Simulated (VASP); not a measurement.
# Ca2GeN2 (P4/mmm) in VASP: single point with PBE

Aim: the single point of Ca2GeN2 with PBE.

Everything below comes from runs of VASP 6.6.1. Logs are shortened: lines on timing, memory, paths and dates and some standing lists are left out, and cuts for length are marked.

### Step 1. The cell of the first run

It takes space group P4/mmm (No. 123, tetragonal). The conventional cell has a = 4.511 Å, b = 4.511 Å, c = 6.012 Å, α = 90.00°, β = 90.00°, γ = 90.00°. Within 3.4 Å of Ca (site symmetry mmm) lie 4 N at 2.58 Å and 4 Ca at 3.19 Å. Within 2.3 Å of Ge (site symmetry 4/mmm) lie 2 N at 1.75 Å. N (site symmetry 4mm) has 1 Ge at 1.75 Å within 2.3 Å.

The cell was generated, and may not be a known phase.

### Step 2. Single point, PBE

INCAR reads:

```
PREC = Accurate
ENCUT = 600
EDIFF = 1E-6
ISMEAR = 0
SIGMA = 0.15
LREAL = False
LASPH = True
NELM = 120
ALGO = Normal
ISIF = 2
LWAVE = False
LCHARG = False
GGA = PE
NBANDS = 30
GGA_COMPAT = False
```

KPOINTS reads:

```
regular mesh
0
Gamma
  3 3 3
```

POSCAR reads:

```
Ca2GeN2
1.0
    4.5113745004      0.0000000000      0.0000000000
    0.0000000000      4.5113745004      0.0000000000
    0.0000000000      0.0000000000      6.0119088377
Ca Ge N
2 1 2
Direct
    0.0000000000      0.5000000000      0.5000000000
    0.5000000000      0.0000000000      0.5000000000
    0.0000000000      0.0000000000      0.0000000000
    0.0000000000      0.0000000000      0.2916054639
    0.0000000000      0.0000000000      0.7083945361
```

Potentials or basis: VASP PAW PBE potentials, release 64 (Ca_sv, Ge_d, N).

Started as:

```console
$ cat potpaw_PBE.64/Ca_sv/POTCAR potpaw_PBE.64/Ge_d/POTCAR potpaw_PBE.64/N/POTCAR > POTCAR
$ mpirun -np 1 vasp_std > vasp.out
```

OUTCAR:

```text
PREC = Accurate
   ENCUT = 600
   EDIFF = 1E-6
   ISMEAR = 0
   LREAL = False
   LASPH = True
   NELM = 120
   ISIF = 2
   GGA = PE

 ion  position               nearest neighbor table
   1  0.000  0.500  0.500-
   2  0.500  0.000  0.500-
   3  0.000  0.000  0.000-   4 1.75   5 1.75
   4  0.000  0.000  0.292-   3 1.75
   5  0.000  0.000  0.708-   3 1.75

  LATTYP: Found a simple tetragonal cell.
 ALAT       =     4.5113745004
 C/A-ratio  =     1.3326113443

  Lattice vectors:

 A1 = (   4.5113745004,   0.0000000000,   0.0000000000)
 A2 = (   0.0000000000,   4.5113745004,   0.0000000000)
 A3 = (   0.0000000000,   0.0000000000,   6.0119088377)

Analysis of symmetry for initial positions (statically):
=====================================================================
 Subroutine PRICEL returns:
 Original cell was already a primitive cell.

 Routine SETGRP: Setting up the symmetry group for a
 simple tetragonal supercell.

 Subroutine GETGRP returns: Found 16 space group operations
 (whereof 16 operations were pure point group operations)
 out of a pool of 16 trial point group operations.

The static configuration has the point symmetry D_4h.

Analysis of symmetry for dynamics (positions and initial velocities):
=====================================================================
 Subroutine PRICEL returns:
 Original cell was already a primitive cell.

 Routine SETGRP: Setting up the symmetry group for a
 simple tetragonal supercell.

 Subroutine GETGRP returns: Found 16 space group operations
 (whereof 16 operations were pure point group operations)
 out of a pool of 16 trial point group operations.

The dynamic configuration has the point symmetry D_4h.

 Subroutine INISYM returns: Found 16 space group operations
 (whereof 16 operations are pure point group operations),
 and found     1 'primitive' translations

----------------------------------------------------------------------------------------

                                     Primitive cell

  volume of cell :     122.3574

  direct lattice vectors                    reciprocal lattice vectors
     4.511374500  0.000000000  0.000000000     0.221661935  0.000000000  0.000000000
     0.000000000  4.511374500  0.000000000     0.000000000  0.221661935  0.000000000
[... 71 lines left out ...]
   NELM   =    120;   NELMIN=  2; NELMDL= -5     # of ELM steps
   EDIFF  = 0.1E-05   stopping-criterion for ELM
   LREAL  =      F    real-space projection
   EDIFFG = 0.1E-04   stopping-criterion for IOM
   NSW    =      0    number of steps for IOM
   IBRION =     -1    ionic relax: 0-MD 1-quasi-New 2-CG
   NFREE  =      0    steps in history (QN), initial steepest desc. (CG)
   ISIF   =      2    stress and relaxation
   ISYM   =      2    0-nonsym 1-usesym 2-fastsym
   POTIM  = 0.5000    time-step for ionic-motion
   TEBEG  =    0.0;   TEEND  =   0.0 temperature during run
   PSTRESS=    0.0 pullay stress
   NELECT =      44.0000    total number of electrons
   NUPDOWN=      -1.0000    fix difference up-down
   EMIN   =  10.00;   EMAX   =-10.00  energy-range for DOS
   EFERMI =   0.00;   METHOD = LEGACY
   ISMEAR =     0;   SIGMA  =   0.15  broadening in eV -4-tet -1-fermi 0-gaus
   EFERMI_NEDOS =   21; number of points for ismear=-14 and -15
   IALGO  =     38    algorithm
   IMIX   =      4    mixing-type and parameters
     AMIX     =   0.40;   BMIX     =  1.00
     AMIX_MAG =   1.60;   BMIX_MAG =  1.00
  volume/ion in A,a.u.               =      24.47       165.14
  Fermi-wavevector in a.u.,A,eV,Ry     =   1.164168  2.199959 18.439802  1.355287
  Thomas-Fermi vector in A             =   2.300709
   LORBIT       =      0    0 simple, 1 ext, 2 COOP (PROOUT), +10 PAW based schemes
   GGA     = PE    functional components
   LHFCALC =     F    Hartree Fock is set to
   AEXX    =    0.0000 exact exchange contribution
   IVDW    =     0    specifies the selected vdW correction
   LEPSILON=     F    determine dielectric tensor
   LRPA    =     F    only Hartree local field effects (RPA)
 non-spin polarized calculation
 Gauss-broadening in eV      SIGMA  =   0.15
  energy-cutoff  :      600.00
  volume of cell :      122.36
 maximum number of plane-waves:      4097
   NGX = 19   NGY = 19   NGZ = 25

 number of electron      43.9999986 magnetization

 Free energy of the ion-electron system (eV)
  ---------------------------------------------------
  ext. energy  EPLUGINS =         0.00000000
  ---------------------------------------------------
  free energy    TOTEN  =       -24.87704915 eV

  energy without entropy =      -24.83226166  energy(sigma->0) =      -24.85465541

 E-fermi :   3.0119     XC(G=0):  -8.3096

 val. band max:        2.9898132043   @ k =   0.3333   0.0000   0.0000
 cond. band min:       3.0369227758   @ k =   0.3333   0.3333   0.3333
 fundamental gap:      0.0471095715
 Fermi energy:         3.0118995270

 k-point     1 :       0.0000    0.0000    0.0000
  band No.  band energies     occupation
      1     -38.6650      2.00000
      2     -38.5503      2.00000
      3     -23.1348      2.00000
      4     -23.1053      2.00000
      5     -23.1027      2.00000
      6     -22.8863      2.00000
[... 187 lines left out ...]
     29       6.1739      0.00000
     30       6.4171      0.00000

------------------------ aborting loop because EDIFF is reached ----------------------------------------

  FORCE on cell =-STRESS in cart. coord.  units (eV):
  Direction    XX          YY          ZZ          XY          YZ          ZX
  --------------------------------------------------------------------------------------
  -------------------------------------------------------------------------------------
  Total        0.0837721      0.0837721     -0.1576993      0.0000000     -0.0000000      0.0000000
  in kB        1.0969322      1.0969322     -2.0649530      0.0000000     -0.0000000      0.0000000
  external PRESSURE =       0.0429704 kB  Pullay stress =       0.0000000 kB

 VOLUME and BASIS-vectors are now :
 -----------------------------------------------------------------------------
  energy-cutoff  :      600.00
  volume of cell :      122.36
      direct lattice vectors                 reciprocal lattice vectors
     4.511374500  0.000000000  0.000000000     0.221661935  0.000000000  0.000000000
     0.000000000  4.511374500  0.000000000     0.000000000  0.221661935  0.000000000
     0.000000000  0.000000000  6.011908838     0.000000000  0.000000000  0.166336521

 POSITION                                       TOTAL-FORCE (eV/Angst)
 -----------------------------------------------------------------------------------
      0.00000      2.25569      3.00595         0.000000      0.000000     -0.000000
      2.25569      0.00000      3.00595         0.000000      0.000000     -0.000000
      0.00000      0.00000      0.00000         0.000000      0.000000     -0.000000
      0.00000      0.00000      1.75311        -0.000000     -0.000000     -0.075296
      0.00000      0.00000      4.25880        -0.000000      0.000000      0.075296
 -----------------------------------------------------------------------------------
    total drift:                                0.000000      0.000000      0.000000

  FREE ENERGIE OF THE ION-ELECTRON SYSTEM (eV)
  ---------------------------------------------------
  free  energy   TOTEN  =       -24.8770491523 eV

  energy  without entropy=      -24.8322616620  energy(sigma->0) =      -24.85465541
```

Wall time 36 s (1 thread of Intel Xeon (Emerald Rapids), shared host); peak memory 0.25 GiB.

Results:

```
Free energy            : -24.8770 eV
Pressure               : 0.0 GPa
Largest force          : 0.075 eV/Å
Band gap on the k mesh : zero (bands 22 and 23 overlap by 0.38 eV)
```

Forces in eV/Å, atoms in the order of the input:
```
Ca   0.000  0.000  0.000
Ca   0.000  0.000  0.000
Ge   0.000  0.000  0.000
N    0.000  0.000 -0.075
N    0.000  0.000  0.075
```

Levels at points of the mesh, in eV from the Fermi level:
```
           k point  band 19  band 20  band 21  band 22  band 23  band 24  band 25  band 26
(0.00, 0.00, 0.00)    -3.28    -3.28    -3.23    -2.19    -0.36     1.06     1.87     2.04
```

Caveat: the k points lie up to 0.46 Å⁻¹ apart.

The gap in the log of VASP goes by the Fermi energy; the results here count the filled bands.